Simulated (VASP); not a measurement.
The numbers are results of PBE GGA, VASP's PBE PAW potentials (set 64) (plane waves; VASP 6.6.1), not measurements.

VASP input:

**POSCAR**
```
InAs
1
    0.0000000000     3.0948591045     3.0948591045
    3.0948591045     0.0000000000     3.0948591045
    3.0948591045     3.0948591045     0.0000000000
In As
1 1
Direct
  0.0000000000   0.0000000000   0.0000000000
  0.7500000000   0.7500000000   0.7500000000
```

### KPOINTS
```
K-points
0
G
 8 8 8
0 0 0
```

INCAR:
```
SYSTEM = InAs
PREC = Normal
ENCUT = 400
EDIFF = 1E-5
NELM = 100
ALGO = Fast
LREAL = .FALSE.
LASPH = .TRUE.
ISMEAR = 0
SIGMA = 0.05
GGA = PE
LMAXMIX = 4
LWAVE = .FALSE.
LCHARG = .FALSE.
NELMIN = 4
IBRION = 2
ISIF = 2
NSW = 20
EDIFFG = -0.03
```

POTCAR, in this order: In_d As (PBE.64 set). Program: vasp_std.

Output of the run:

File OSZICAR:
```
       N       E                     dE             d eps       ncg     rms          rms(c)
DAV:   1     0.105426607696E+03    0.10543E+03   -0.73949E+03   754   0.122E+03
DAV:   2    -0.501510859836E+00   -0.10593E+03   -0.10339E+03   794   0.292E+02
DAV:   3    -0.777715332050E+01   -0.72756E+01   -0.72408E+01   984   0.849E+01
DAV:   4    -0.796303588573E+01   -0.18588E+00   -0.18576E+00   857   0.159E+01
DAV:   5    -0.797130072264E+01   -0.82648E-02   -0.82643E-02  1087   0.283E+00    0.404E+00
RMM:   6    -0.773222158790E+01    0.23908E+00   -0.33489E-01   760   0.603E+00    0.218E+00
RMM:   7    -0.771569514956E+01    0.16526E-01   -0.19982E-01   756   0.265E+00    0.728E-01
RMM:   8    -0.771510445397E+01    0.59070E-03   -0.20529E-02   806   0.244E+00    0.174E-01
RMM:   9    -0.771601395887E+01   -0.90950E-03   -0.74658E-03   770   0.959E-01    0.968E-02
RMM:  10    -0.771625607476E+01   -0.24212E-03   -0.23878E-03   993   0.558E-01    0.941E-02
RMM:  11    -0.771630064382E+01   -0.44569E-04   -0.28945E-04   863   0.172E-01    0.821E-02
RMM:  12    -0.771637574141E+01   -0.75098E-04   -0.19049E-04   698   0.126E-01    0.831E-02
RMM:  13    -0.771635932846E+01    0.16413E-04   -0.34969E-05   635   0.859E-02    0.236E-02
RMM:  14    -0.771635897165E+01    0.35682E-06   -0.16352E-05   516   0.436E-02
   1 F= -.77163590E+01 E0= -.77162836E+01  d E =-.771636E+01
```

OUTCAR:
```
------------------------ aborting loop because EDIFF is reached ----------------------------------------
  FORCE on cell =-STRESS in cart. coord.  units (eV):
  Direction    XX          YY          ZZ          XY          YZ          ZX
  --------------------------------------------------------------------------------------
  Total       -0.0248173     -0.0248173     -0.0248173      0.0000000      0.0000000      0.0000000
  in kB       -0.6706745     -0.6706745     -0.6706745      0.0000000      0.0000000      0.0000000
  external PRESSURE =      -0.6706745 kB  Pullay stress =       0.0000000 kB
  volume of cell :       59.29
      direct lattice vectors                 reciprocal lattice vectors
     0.000000000  3.094859104  3.094859104    -0.161558243  0.161558243  0.161558243
     3.094859104  0.000000000  3.094859104     0.161558243 -0.161558243  0.161558243
     3.094859104  3.094859104  0.000000000     0.161558243  0.161558243 -0.161558243
  FREE ENERGIE OF THE ION-ELECTRON SYSTEM (eV)
  ---------------------------------------------------
  free  energy   TOTEN  =        -7.7163589716 eV

  energy  without entropy=       -7.7162083240  energy(sigma->0) =       -7.71628365

 reached required accuracy - stopping structural energy minimisation
```
(Selected blocks of OUTCAR.)

File OUTCAR:
```
 val. band max:        3.8275761839   @ k =   0.0000   0.0000   0.0000

 cond. band min:       4.6359174622   @ k =   0.5000   0.0000   0.0000


 Fermi energy:         3.8428035318

 k-point     1 :       0.0000    0.0000    0.0000
  band No.  band energies     occupation
      1     -10.4379      2.00000
      2     -10.4379      2.00000
      3     -10.4379      2.00000
      4     -10.3386      2.00000
      5     -10.3386      2.00000
      6      -7.6050      2.00000
      7       3.2771      2.00000
      8       3.8276      1.33335
      9       3.8276      1.33335
     10       3.8276      1.33331
     11       7.6992      0.00000
     12       7.6992      0.00000
     13       7.6992      0.00000

 k-point     2 :       0.1250    0.0000    0.0000
  band No.  band energies     occupation
      1     -10.4523      2.00000
      2     -10.4333      2.00000
      3     -10.4333      2.00000
      4     -10.3386      2.00000
      5     -10.3386      2.00000
      6      -7.4634      2.00000
      7       1.8873      2.00000
      8       3.6571      2.00000
      9       3.6571      2.00000
     10       4.7171      0.00000
     11       7.8023      0.00000
     12       7.9550      0.00000
     13       7.9550      0.00000

 k-point     3 :       0.2500    0.0000    0.0000
  band No.  band energies     occupation
      1     -10.4858      2.00000
      2     -10.4235      2.00000
      3     -10.4235      2.00000
      4     -10.3376      2.00000
      5     -10.3376      2.00000
      6      -7.0771      2.00000
      7       0.2453      2.00000
      8       3.3167      2.00000
      9       3.3167      2.00000
     10       4.8984      0.00000
     11       8.3668      0.00000
     12       8.3668      0.00000
     13       8.7728      0.00000

 k-point     4 :       0.3750    0.0000    0.0000
  band No.  band energies     occupation
      1     -10.5173      2.00000
      2     -10.4157      2.00000
      3     -10.4157      2.00000
...
```

Unless said otherwise, spin-orbit coupling is left out, though it shifts the bands of the heavy elements here.

The compound is InAs in the zinc blende structure. It was relaxed first, which changed the volume by +7 %.

The printed band edges (val. band max, cond. band min) don't give a gap here: three degenerate bands at Γ are partly filled, so PBE makes InAs gapless. The s-like conduction band has sunk below them at Γ (band 7). Real InAs is a semiconductor with a small direct gap.
